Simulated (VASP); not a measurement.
Method: modified Becke-Johnson potential (mBJ), VASP's PBE PAW potentials (set 64) (plane waves; VASP).

A VASP calculation is set up with these files.

### INCAR
```
SYSTEM=Sn
PREC=Accurate; ENCUT=400; LREAL=.FALSE.
LASPH=.TRUE.
EDIFF=1E-6; NELM=200; ALGO=Normal
LMAXMIX=4; LMIXTAU=.TRUE.
ISMEAR=0; SIGMA=0.05
METAGGA=MBJ
ISIF=0
LWAVE=.FALSE.; LCHARG=.FALSE.; LORBIT=11
```

### KPOINTS_OPT
```
k-points along high-symmetry lines
15
Line-mode
Reciprocal
  0.000000   0.000000   0.000000 ! GAMMA
  0.500000   0.500000   0.000000 ! S

  0.000000   0.000000   0.000000 ! GAMMA
  0.000000   0.000000   0.500000 ! Z

  0.000000   0.000000   0.000000 ! GAMMA
  0.500000   0.000000   0.000000 ! X

  0.000000   0.000000   0.000000 ! GAMMA
  0.000000   0.500000   0.000000 ! Y

  0.000000   0.000000   0.000000 ! GAMMA
  0.500000   0.000000   0.500000 ! U

  0.000000   0.000000   0.000000 ! GAMMA
  0.000000   0.500000   0.500000 ! T

  0.500000   0.500000   0.000000 ! S
  0.500000   0.500000   0.500000 ! R

  0.000000   0.000000   0.500000 ! Z
  0.500000   0.500000   0.500000 ! R
```

KPOINTS:
```
Automatic mesh
0
G
5 5 4
```

POSCAR:
```
Sn
1
    4.6970401786     0.0000000000     0.0000000000
    0.0000000000     4.6970401786     0.0000000000
    0.0000000000     0.0000000000     6.3904385063
Sn
4
Direct
  0.0000000000   0.0000000000   0.0000000000
  0.5000000000   0.0000000000   0.2500000000
  0.5000000000   0.5000000000   0.5000000000
  0.0000000000   0.5000000000   0.7500000000
```

POTCAR, in this order: Sn_d (PBE.64 set). Program: vasp_std. Read from the step before: WAVECAR.

Output

### OUTCAR
```
 ion  position               nearest neighbor table
   1  0.000  0.000  0.000-   2 2.84   4 2.84   4 2.84   2 2.84
   2  0.500  0.000  0.250-   1 2.84   3 2.84   3 2.84   1 2.84
   3  0.500  0.500  0.500-   2 2.84   4 2.84   2 2.84   4 2.84
   4  0.000  0.500  0.750-   1 2.84   3 2.84   1 2.84   3 2.84
  LATTYP: Found a simple tetragonal cell.
 ALAT       =     4.6970401786
 C/A-ratio  =     1.3605245566
 Subroutine PRICEL returns following result:
  LATTYP: Found a body centered tetragonal cell.
 ALAT       =     4.6970401786
 C/A-ratio  =     1.3605245566
 Subroutine GETGRP returns: Found 16 space group operations
The static configuration has the point symmetry D_2d.
 The point group associated with its full space group is D_4h.
The dynamic configuration has the point symmetry D_2d.
 Subroutine INISYM returns: Found 16 space group operations
 Subroutine IBZKPT returns following result:
 Found     18 irreducible k-points:

 Following reciprocal coordinates:
            Coordinates               Weight
  0.000000  0.000000  0.000000      1.000000
  0.200000  0.000000  0.000000      4.000000
  0.400000  0.000000  0.000000      4.000000
...
```

**OSZICAR**
```
       N       E                     dE             d eps       ncg     rms          rms(c)
DAV:   1     0.117539207942E+04    0.11754E+04   -0.25797E+00  1591   0.142E+01    0.134E+00
DAV:   2     0.117520908014E+04   -0.18300E+00   -0.15057E+00  1188   0.845E+00    0.191E+00
DAV:   3     0.117526927141E+04    0.60191E-01   -0.10039E-01  1942   0.157E+00    0.193E+00
DAV:   4     0.117507672516E+04   -0.19255E+00   -0.38473E-02  1360   0.168E+00    0.227E+00
DAV:   5     0.117609917385E+04    0.10224E+01   -0.11621E-01  1486   0.364E+00    0.544E-01
DAV:   6     0.117646201399E+04    0.36284E+00   -0.89319E-02  1207   0.263E+00    0.377E-01
DAV:   7     0.117651601798E+04    0.54004E-01   -0.10343E-02  1490   0.539E-01    0.497E-01
DAV:   8     0.117656730028E+04    0.51282E-01   -0.23692E-03  1416   0.428E-01    0.530E-01
DAV:   9     0.117649685867E+04   -0.70442E-01   -0.12577E-02  1474   0.115E+00    0.244E-01
DAV:  10     0.117659279070E+04    0.95932E-01   -0.31554E-03  1256   0.498E-01    0.310E-01
DAV:  11     0.117658953415E+04   -0.32566E-02   -0.53181E-04  1626   0.240E-01    0.281E-01
DAV:  12     0.117659329462E+04    0.37605E-02   -0.20839E-05  1526   0.297E-02    0.285E-01
DAV:  13     0.117652754428E+04   -0.65750E-01   -0.11195E-03  1632   0.386E-01    0.176E-01
DAV:  14     0.117662272871E+04    0.95184E-01   -0.34442E-04  1267   0.188E-01    0.246E-01
DAV:  15     0.117659994116E+04   -0.22788E-01   -0.16598E-03  1621   0.485E-01    0.161E-01
DAV:  16     0.117656928071E+04   -0.30660E-01   -0.10442E-03  1645   0.366E-01    0.740E-02
DAV:  17     0.117654659537E+04   -0.22685E-01   -0.22901E-04  1609   0.172E-01    0.299E-02
DAV:  18     0.117653277681E+04   -0.13819E-01   -0.35453E-05  1280   0.379E-02    0.130E-02
DAV:  19     0.117652561091E+04   -0.71659E-02   -0.37597E-05  1250   0.419E-02    0.542E-03
DAV:  20     0.117652445670E+04   -0.11542E-02   -0.77450E-06   997   0.243E-02    0.422E-03
DAV:  21     0.117652454534E+04    0.88636E-04   -0.30616E-06  1012   0.114E-02    0.235E-03
DAV:  22     0.117652476129E+04    0.21595E-03   -0.67818E-07   763   0.525E-03    0.125E-03
DAV:  23     0.117652407935E+04   -0.68193E-03   -0.29443E-07   624   0.340E-03    0.699E-04
DAV:  24     0.117652415221E+04    0.72857E-04   -0.11785E-07   624   0.307E-03    0.520E-04
DAV:  25     0.117652407498E+04   -0.77225E-04   -0.38136E-08   624   0.186E-03    0.316E-04
DAV:  26     0.117652407477E+04   -0.21614E-06   -0.15323E-08   624   0.119E-03
   1 F= 0.11765241E+04 E0= 0.11765241E+04  d E =-.795851E-06
       N       E                     dE             ncg
       N       E                     dE             ncg
       N       E                     dE             ncg
       N       E                     dE             ncg
       N       E                     dE             ncg
       N       E                     dE             ncg
       N       E                     dE             ncg
```

OUTCAR:
```
------------------------ aborting loop because EDIFF is reached ----------------------------------------
  volume of cell :      140.99
      direct lattice vectors                 reciprocal lattice vectors
     4.697040179  0.000000000  0.000000000     0.212900031  0.000000000  0.000000000
     0.000000000  4.697040179  0.000000000     0.000000000  0.212900031  0.000000000
     0.000000000  0.000000000  6.390438506     0.000000000  0.000000000  0.156483784
 POSITION                                       TOTAL-FORCE (eV/Angst)
 -----------------------------------------------------------------------------------
      0.00000      0.00000      0.00000        -0.000000      0.000000      0.000000
      2.34852      0.00000      1.59761         0.000000      0.000000      0.000000
      2.34852      2.34852      3.19522        -0.000000      0.000000     -0.000000
      0.00000      2.34852      4.79283         0.000000     -0.000000      0.000000
 -----------------------------------------------------------------------------------
    total drift:                                0.000000      0.000000     -0.000000
  FREE ENERGIE OF THE ION-ELECTRON SYSTEM (eV)
  ---------------------------------------------------
  free  energy   TOTEN  =      1176.5240747685 eV

  energy  without entropy=     1176.5240755643  energy(sigma->0) =     1176.52407517

     CMBJ =    1.0000

     CMBJA=   -0.0120

     CMBJB=    1.0230

     CMBJE=    0.5000

    CMBJ =    1.1952

 total charge

# of ion       s       p       d       tot
------------------------------------------
    1        1.033   1.220   9.965  12.218
    2        1.033   1.220   9.965  12.218
    3        1.033   1.220   9.965  12.218
    4        1.033   1.220   9.965  12.218
--------------------------------------------------
tot          4.131   4.881  39.859  48.871
```
(Selected blocks of OUTCAR.)

### OUTCAR
```
 val. band max:        5.2553489237   @ k =   0.0000   0.0000   0.0000

 cond. band min:       5.5181489855   @ k =   0.0000   0.0000   0.0000


 Fermi energy:         5.3898433804

 k-point     1 :       0.0000    0.0000    0.0000
  band No.  band energies     occupation
      1     -16.8430      2.00000
      2     -16.8430      2.00000
      3     -16.8101      2.00000
      4     -16.8013      2.00000
      5     -16.8013      2.00000
      6     -16.7232      2.00000
      7     -16.7157      2.00000
      8     -16.7039      2.00000
      9     -16.7039      2.00000
     10     -16.5712      2.00000
     11     -16.5712      2.00000
     12     -16.5329      2.00000
     13     -16.5329      2.00000
     14     -16.4808      2.00000
     15     -16.4808      2.00000
     16     -16.4566      2.00000
     17     -16.4545      2.00000
     18     -16.4306      2.00000
     19     -16.4186      2.00000
     20     -16.4186      2.00000
     21      -4.9948      2.00000
     22      -1.9139      2.00000
     23      -1.9139      2.00000
     24       2.8368      2.00000
     25       2.8368      2.00000
     26       4.8419      2.00000
     27       5.2553      1.99986
     28       5.2553      1.99986
     29       5.5181      0.00028
     30       6.3547      0.00000
     31       6.3547      0.00000
     32       7.4845      0.00000
     33       7.6249      0.00000

 k-point     2 :       0.2000    0.0000    0.0000
  band No.  band energies     occupation
      1     -16.8613      2.00000
      2     -16.8429      2.00000
      3     -16.8209      2.00000
      4     -16.8143      2.00000
      5     -16.7987      2.00000
      6     -16.7066      2.00000
      7     -16.7051      2.00000
      8     -16.6933      2.00000
      9     -16.6526      2.00000
     10     -16.5849      2.00000
     11     -16.5815      2.00000
     12     -16.5662      2.00000
     13     -16.5332      2.00000
     14     -16.5030      2.00000
     15     -16.4972      2.00000
...
```

mBJ is a potential without an energy functional, so only the levels count. Unless said otherwise, spin-orbit coupling is left out, though it shifts the bands of the heavy elements here.

The cell is a tetragonally distorted form of grey tin (Sn in the diamond structure, stable below 13 °C): its c/a is 1.36, where the cubic crystal has √2 in this setting. So its levels aren't those of unstrained grey tin. The band edges printed above are those of the 5 × 5 × 4 mesh, which misses where the bands meet: along the line from Γ to X, close to Γ, the highest filled and lowest empty levels come within 0.01 eV at a sampled point. That remainder is set by the spacing of the points and isn't a true gap: without spin-orbit coupling, the two bands differ in symmetry and can cross there.
